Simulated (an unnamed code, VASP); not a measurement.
# SnH: VASP beside the unnamed code, part 2 of 2

One calculation is typed for both programs; each brings its own data sets. How far apart do they land? The cell is generated by rule, not measured, and may not be a known phase. The cell is taken from a series of runs on this material, whose earlier steps may have relaxed, scaled, displaced or heated it; both programs get it as it stands.

VASP 6.6.1 and the unnamed code.

So far: Starting point; VASP: zone-centre phonons, LDA.

The structure was built from a prototype and need not be the compound's stable phase.

### Step 3. The unnamed code: zone-centre phonons, LDA

Level of this step: the unnamed code beside VASP: Kohn-Sham DFT, plane waves, LDA (unnamed code).

Unnamed-code runs on norm-conserving files, of PseudoDojo where its log says so.

The same cell, functional (in two slightly different forms), mesh and smearing now go to the unnamed code, which takes its cutoff from its data sets.

Input file input.yaml:

```yaml
crystal:
  lattice:
    - [3.2044336889, 0.0, 0.0]
    - [0.0, 3.2044336889, 0.0]
    - [0.0, 0.0, 6.1531286746]
  atoms:
    - { symbol: Sn, position: [0.0, 0.5, 0.0] }
    - { symbol: Sn, position: [0.5, 0.0, 0.5] }
    - { symbol: H, position: [0.0, 0.0, 0.75] }
    - { symbol: H, position: [0.0, 0.0, 0.25] }
kpoints:
  mp_grid: { grid: [12, 12, 8] }
hamiltonian:
  xc: lda
  pseudopotentials: { kind: nc }
scf:
  occupations: { method: methfessel_paxton, width: 0.2 }
output:
  eigenvalues: true
phonons:
  method: dfpt
  qmesh: [2, 2, 2]
  temperatures: { t_max: 1000, t_step: 50 }
  qpath:
    path:
      - [[0.0, 0.0, 0.0], [0.0, 0.5, 0.0], [0.5, 0.5, 0.0], [0.0, 0.0, 0.0], [0.0, 0.0, 0.5], [0.0, 0.5, 0.5], [0.5, 0.5, 0.5], [0.0, 0.0, 0.5]]
      - [[0.0, 0.5, 0.0], [0.0, 0.5, 0.5]]
      - [[0.5, 0.5, 0.0], [0.5, 0.5, 0.5]]
    npoints: 10
```

The run is started by

```sh
$ dft run input.yaml --threads 8 --pin off --max-ram 14336MiB --backend cpu --events-out ev --progress --plain --runs-dir out
```

The program printed:

```text
Warning: phonons: the dynamical matrix that this run interpolates holds no multipole term above the dipole-dipole one, and a site of this crystal is no centre of inversion, so its interpolated transverse optical and acoustic branches and sound speeds can stay off near Gamma, and the density of states and the thermodynamics with them. What a run solves at a wave vector of phonons.qpoints, Gamma apart, where the deck admits one, is free of this, and under fd what a larger phonons.supercell samples
Engine: dft, x86_64-unknown-linux-gnu
Pseudopotentials: kind: nc
Pseudopotential: Sn, nc, valence charge 14, recommended cutoff 979.609905 eV (normal), Sn.nc.paw (PseudoDojo's, or run here from an input of PseudoDojo's: the run reads no file of this project's for it)
Pseudopotential: H, nc, valence charge 1, recommended cutoff 1006.821291 eV (normal), H.nc.paw (PseudoDojo's, or run here from an input of PseudoDojo's: the run reads no file of this project's for it)
Functional definition: SPW92
  exchange = slater_x
  correlation = pw_c
Crystal: 4 atoms, lattice volume = 63.183 Å³
Basis set: ecut = 1006.821291 eV, 4587 PW (Γ), exchange–correlation on 72×72×128 points (8 copies of the dense FFT grid, shifted against one another)
Bands: 19, of which v1, the nominal top of the filled ones, is band 15 counted from 1 (14 counted from 0)
Symmetry: 16 space group operations
k-points: 140 of 1152
Non-local potential: Sn, projectors of the file, l = 0: 2, l = 1: 2, l = 2: 2
Non-local potential: H, projectors of the file, l = 0: 2, l = 1: 1
Initial density: superposition of atomic densities (chi_scale 0.1, normalization cell, long waves kept (reshape's long-wave potential 0.00 eV rms))
Initial wavefunctions: pseudopotential atomic-orbital guess
Functional: x = slater, c = lda
SCF iter   1: F=—  HF=-4306.533802 eV  |F-HF|=—  |Δ(HF+E_count)|=         —  Δρ=3.64e-2  dr2=9.69e-1  ethr=3.10e-3  ⟨swp⟩=6.2  Hψ=26967  notcnv=0  defer=12
automatic band count: the SCF goes on with 23 bands, as 19 were too few: they end inside the smearing window of the response
preconditioner: auto → Kerker (q_TF=auto, 2.410 Å⁻¹)  [metal: Δε(μ)=0.007 eV  Ē_g=21.134 eV  σ=0.200 eV  W_gap=0.03  n_scr=16 (ndim 8)  ℏωp=25.6 eV  f_vac=0.000  D(μ)=1.32/eV (n_scr^D=2)]
SCF iter   2: F=—  HF=-4306.289308 eV  |F-HF|=—  |Δ(HF+E_count)|=   2.44e-1  S|Δr|=    0.00e0  Δρ=1.88e-2  dr2=2.87e-1  ethr=3.10e-3  ⟨swp⟩=1.5  Hψ=4479  notcnv=0  defer=20
SCF iter   3: F=—  HF=-4306.190392 eV  |F-HF|=—  |Δ(HF+E_count)|=   9.89e-2  S|Δr|=    0.00e0  Δρ=3.07e-3  dr2=3.04e-3  ethr=9.55e-4  ⟨swp⟩=2.0  Hψ=4169  notcnv=0  defer=20
SCF iter   4: F=—  HF=-4306.191637 eV  |F-HF|=—  |Δ(HF+E_count)|=   1.25e-3  S|Δr|=    0.00e0  Δρ=5.01e-4  dr2=1.24e-4  ethr=1.01e-5  ⟨swp⟩=2.6  Hψ=5868  notcnv=0  defer=131
SCF iter   5: F=—  HF=-4306.191620 eV  |F-HF|=—  |Δ(HF+E_count)|=   1.70e-5  S|Δr|=    0.00e0  Δρ=1.88e-4  dr2=1.01e-5  ethr=4.13e-7  ⟨swp⟩=2.2  Hψ=4741  notcnv=0  defer=131
SCF iter   6: F=—  HF=-4306.191614 eV  |F-HF|=—  |Δ(HF+E_count)|=   6.46e-6  S|Δr|=    0.00e0  Δρ=4.15e-5  dr2=1.62e-6  ethr=3.36e-8  ⟨swp⟩=2.3  Hψ=4828  notcnv=0  defer=131
SCF iter   7: F=—  HF=-4306.191725 eV  |F-HF|=—  |Δ(HF+E_count)|=   1.11e-4  S|Δr|=    0.00e0  Δρ=7.38e-6  dr2=4.30e-8  ethr=5.41e-9  ⟨swp⟩=2.1  Hψ=3659  notcnv=0  defer=232
SCF iter   8: F=—  HF=-4306.191725 eV  |F-HF|=—  |Δ(HF+E_count)|=   1.17e-8  S|Δr|=    0.00e0  Δρ=1.57e-6  dr2=9.07e-10  ethr=1.43e-10  ⟨swp⟩=2.6  Hψ=5009  notcnv=0  defer=232
SCF iter   9: F=—  HF=-4306.191725 eV  |F-HF|=—  |Δ(HF+E_count)|=  1.63e-10  S|Δr|=    0.00e0  Δρ=2.83e-7  dr2=4.88e-11  ethr=3.02e-12  ⟨swp⟩=2.4  Hψ=4770  notcnv=0  defer=232
SCF iter  10: F=-4306.191725 eV  HF=-4306.191725 eV  |F-HF|=1.82e-12  |Δ(HF+E_count)|=  9.09e-13  S|Δr|=    0.00e0  Δρ=6.22e-8  dr2=2.61e-12  ethr=1.00e-12  ⟨swp⟩=13.2  Hψ=18803  notcnv=0
SCF 1 converged in 10 iterations: F = -4306.191725 eV  dr2 = 2.61e-12
Initial density: read from a saved state, or passed on in memory by an earlier SCF of this step, an earlier step, the calling program or the single point that the run made first
iter 1 solved again at ethr=2.68e-8 eV; its pass at ethr=3.10e-3 eV (dr2=8.04e-6 eV) is discarded
SCF iter   1: F=—  HF=-4306.191613 eV  |F-HF|=—  |Δ(HF+E_count)|=         —  Δρ=3.35e-7  dr2=5.97e-11  ethr=2.68e-8  ⟨swp⟩=5.4  Hψ=23458  notcnv=0
eigensolver tolerance schedule: the retry pair's looser diagonalisation over-reported the residual by 134667.37 of it (diagonalisation noise at an unbounded share of the residual, at the tolerance the schedule requests for it); recorded, not acted on — ethr = c·dr2/N_el stays at c = 1.0e-1
preconditioner: auto → Kerker (q_TF=auto, 2.410 Å⁻¹)  [metal: Δε(μ)=0.094 eV  Ē_g=18.969 eV  σ=0.200 eV  W_gap=0.37  n_scr=16 (ndim 8)  ℏωp=25.6 eV  f_vac=0.000  D(μ)=1.11/eV (n_scr^D=2)]
SCF iter   2: F=—  HF=-4306.191725 eV  |F-HF|=—  |Δ(HF+E_count)|=   1.12e-4  S|Δr|=    0.00e0  Δρ=1.85e-7  dr2=1.24e-11  ethr=1.00e-12  ⟨swp⟩=4.4  Hψ=8392  notcnv=0
SCF iter   3: F=-4306.191725 eV  HF=-4306.191725 eV  |F-HF|=4.55e-12  |Δ(HF+E_count)|=  2.73e-12  S|Δr|=    0.00e0  Δρ=1.17e-7  dr2=5.68e-12  ethr=1.00e-12  ⟨swp⟩=4.5  Hψ=7464  notcnv=0
SCF 2 converged in 3 iterations: F = -4306.191725 eV  dr2 = 5.68e-12
phonons: the bands overlap, so this run is a metal and interpolates without the dipole-dipole term. If the crystal is really an insulator or semiconductor, its LO-TO splitting is missing
NSCF: frozen V_eff on 140 k-points
NSCF: frozen V_eff on 245 k-points
DFPT response loops at q = (0, 0, 0) (fractional): preconditioner auto → Kerker (q_TF=auto, 2.410 Å⁻¹) (partly filled bands, converged f_vac=0.000); β = 1.00, the filter's whole step (`scf.mixing.beta` (0.50) is not read by the response loops under this deck's `scf.mixing.preconditioner`; to damp them name `kerker` or `kerker_dos`, under which they read `scf.mixing.beta`, and type it under 1.00, their step now; both keys bind the ground state too); Broyden in place of MSR1
NSCF: frozen V_eff on 490 k-points
DFPT response loops at q = (0, 0, -0.5) (fractional): mixed as the last ones told, above
NSCF: frozen V_eff on 490 k-points
DFPT response loops at q = (0, -0.5, 0) (fractional): mixed as the last ones told, above
NSCF: frozen V_eff on 490 k-points
DFPT response loops at q = (0, -0.5, -0.5) (fractional): mixed as the last ones told, above
NSCF: frozen V_eff on 490 k-points
DFPT response loops at q = (-0.5, -0.5, 0) (fractional): mixed as the last ones told, above
NSCF: frozen V_eff on 490 k-points
DFPT response loops at q = (-0.5, -0.5, -0.5) (fractional): mixed as the last ones told, above
SCF converged after 10 iterations
Stability not checked: this state was not tested for a lower state beside it, because cold or Methfessel-Paxton smearing, or corrected tetrahedra, fill the levels in a way that the test cannot read (fill_not_monotonic; see scf.lower_state_search)
Free energy (F): -4306.191725 eV
Harris-Foulkes:  -4306.191725 eV  (|F-HF|=1.82e-12)
Internal energy: -4306.192801 eV  (E = F + TS)
E sigma→0 (E₀):  -4306.191994 eV
Entropy (-TS):   0.001076 eV (0.269 meV/atom)
Fermi energy:    9.722162 eV
Step filling:    the computed levels leave a gap of 0.0205 eV = 0.1 smearing widths at the electron count; against every level under it full and every level over it empty, smearing changes F+E_penalty+E_count by +1.235 meV and its σ→0 estimate by +0.966 meV
--- Per-component energies (eV) ---
  E_band       = -193.550148
  E_kinetic    = 2575.412590
  E_local      = -2788.192331  (includes V_loc(G=0)·N_el)
  E_nonlocal   = -1213.694548
  E_hartree    = 969.926578
  E_xc         = -1199.173383
  E_vxc        = -706.929030  (∫ρ·V_xc dr)
  E_ewald      = -2650.471707
  E_smearing   = 0.001076  (= −TS)
  E_closure    = 0.000000  (closes the sum)
  Σ components = -4306.191725   (vs F -4306.191725, Δ=0.00e0)
--- Band table (eV; the first three rows and the last of 140) ---
  k-point 0: bands = [... 11 lower, 1.4735, 2.3186, 11.0793, 13.1863, 13.1863, 13.3545, 14.6511, 15.9182, ... 4 higher]
  k-point 1: bands = [... 11 lower, 0.8662, 3.0438, 10.6181, 13.2518, 13.2518, 13.3641, 14.5675, 15.7218, ... 4 higher]
  k-point 2: bands = [... 11 lower, 0.0854, 4.1759, 9.5150, 13.4396, 13.4461, 13.4461, 14.3544, 15.2586, ... 4 higher]
  k-point 139: bands = [... 11 lower, 4.2930, 5.2505, 5.2505, 8.0426, 8.0426, 10.0460, 10.0460, 12.7078, ... 4 higher]
--- Phonons (Γ-DFPT): 5 representative perturbations + reference (Σ response iterations 14) ---
  ASR residual: 7.397e-6 → 0.000e0 eV/Å²; symmetrization residual: 7.425e-7 eV/Å²
  ASR residual per site (eV/Å²): 7.40e-6 7.40e-6 4.66e-6 4.66e-6
  Γ frequencies (cm⁻¹): -21.76 -21.76 0.00 0.00 0.00 109.61 109.61 115.02 232.33 379.58 502.73 502.73
--- Phonons (arbitrary-q DFPT): 6 irreducible q on the 2×2×2 mesh ---
  q = [0.0000, 0.0000, 0.0000] (star 1, of the zone-centre solve; hermiticity 4.97e-7, symmetrization 1.90e-14): -21.76 -21.76 -0.00 -0.00 0.00 109.61 109.61 115.02 232.33 379.58 502.73 502.73
  q = [0.0000, 0.0000, -0.5000] (star 1, 5 solved perturbations in 1120 linear systems a pass and spin channel, the states on 245 of 1152 k-point pairs; hermiticity 1.97e-7, symmetrization 2.55e-9, the responses' own estimated error 8.4e-6 eV/Å²): -72.44 -72.44 10.48 10.48 55.34 55.34 77.94 77.94 434.32 434.32 510.40 510.40
  q = [0.0000, -0.5000, 0.0000] (star 2, 9 solved perturbations on 245 of 1152 k-point pairs; hermiticity 5.80e-8, symmetrization 3.18e-14, the responses' own estimated error 9.5e-6 eV/Å²): -539.83 -30.81 29.95 41.38 76.41 80.60 92.51 190.37 305.90 473.81 593.90 599.23
  q = [0.0000, -0.5000, -0.5000] (star 2, 9 solved perturbations on 245 of 1152 k-point pairs; hermiticity 7.06e-8, symmetrization 3.10e-8, the responses' own estimated error 1.3e-5 eV/Å²): -198.70 -159.28 -30.54 46.13 50.14 74.30 127.52 138.65 211.97 398.59 595.40 659.99
  q = [-0.5000, -0.5000, 0.0000] (star 1, 5 solved perturbations in 1120 linear systems a pass and spin channel, the states on 245 of 1152 k-point pairs; hermiticity 7.96e-8, symmetrization 2.95e-14, the responses' own estimated error 1.1e-5 eV/Å²): -1086.81 -200.61 -200.61 50.09 50.09 51.19 58.13 121.48 128.05 474.98 474.98 753.79
  q = [-0.5000, -0.5000, -0.5000] (star 1, 5 solved perturbations in 1120 linear systems a pass and spin channel, the states on 245 of 1152 k-point pairs; hermiticity 6.11e-8, symmetrization 1.56e-8, the responses' own estimated error 1.5e-5 eV/Å²): -351.08 -351.08 46.50 46.50 81.07 81.07 112.80 112.80 442.23 442.23 482.30 482.30
  sum rule: each row above includes the acoustic sum rule's correction from the zone centre's row sums; it moved no ω² by more than (1.12 cm⁻¹)²
  mesh force constants: q→R imaginary residual 8.68e-18; ASR residual 7.397e-6 → 0.000e0 eV/Å²; symmetrization residual 2.220e-15 eV/Å²
  interpolated dispersion: 93 rows × 12 modes
  density of states and harmonic sums: on the 20×20×10 q-mesh, interpolated from the force constants of a 2×2×2 supercell (no non-analytic term)
  largest difference from the sums on the solved wave vectors: F 2.01e-1 eV, S 2.77e-4 and C_V 8.60e-5 eV/K
  zero-point energy: 0.140127 eV/cell   skipped modes (ω ≤ 0): 747, of them read as no rigid motion or as one in doubt: 744 (1.846e0 modes/cell left out, lowest -1086.81 cm⁻¹)   left out of the sums: 1.54e-1 of the cell's modes: C_V's classical limit lies that fraction below 3 k_B per atom; for a crystal, a wire or a layer, F and S can be off by more, and a phonons.interpolated_qmesh denser along its periods is the remedy for the sampling
```

Run time: 4.6 min. Hardware: 8 threads of AMD EPYC 7R43 (Zen 3), shared host; peak memory 2.6 GiB.

### Step 4. Differences

Known differences besides the potentials themselves: the two LDA forms differ slightly; VASP's run holds the zone centre alone; the cutoff is 1006.82 eV in the unnamed code and 500 eV in VASP; VASP's log shows a relativistic correction to its local exchange, the unnamed code's none. Total energies have different zeros and are not compared.

Both answers:

| quantity | unnamed code | VASP | difference |
| --- | --- | --- | --- |
| optical mode 1 to 2 (imaginary, printed as negative) (cm⁻¹) | -21.8 | -25.5 | +3.7 |
| optical mode 3 to 4 (cm⁻¹) | 109.6 | 98.4 | +11.43 % |
| optical mode 5 (cm⁻¹) | 115.0 | 114.5 | +0.47 % |
| optical mode 6 (cm⁻¹) | 232.3 | 230.4 | +0.86 % |
| optical mode 7 (cm⁻¹) | 379.6 | 360.5 | +5.30 % |
| optical mode 8 to 9 (cm⁻¹) | 502.7 | 503.6 | -0.17 % |

Modes are paired by rising frequency, not by their patterns, so a pair may set unlike modes beside each other; they are those without the splitting of longitudinal modes.

### Step 5. Summary of results

| Property | Result |
| --- | --- |
| r.m.s. difference of the optical zone-centre modes, each program's sorted by frequency (zone-centre phonons, LDA) | 8.5 cm⁻¹ |
| difference in optical mode 3 to 4 (zone-centre phonons, LDA) | +11.4 % |

What this shows: The r.m.s. difference of the optical zone-centre modes, each program's sorted by frequency is 8.5 cm⁻¹ (zone-centre phonons, LDA). Among the rows given in per cent, the largest difference of the zone-centre phonons, LDA pair is in optical mode 3 to 4, +11.4 %. What causes the difference of the zone-centre phonons, LDA pair stays open here. Such differences can come from data sets, numerical settings and the points named under the comparisons, not from the functional's error against experiment.

[Lines on the potential files, build, host, timing and source positions are cut from VASP's logs without a mark.]

[Logs are printed without paths, hosts, clocks, repeated set-up lines and the standing remarks that a program may print on its own settings, such as how far it seeks lower states.]

[Hosts, paths, dates, database ids (printed as entryN), source tags and the programs' standing remarks are cut or masked in the printed files.]

[VASP runs that did not converge can be left out without a line of their own.]
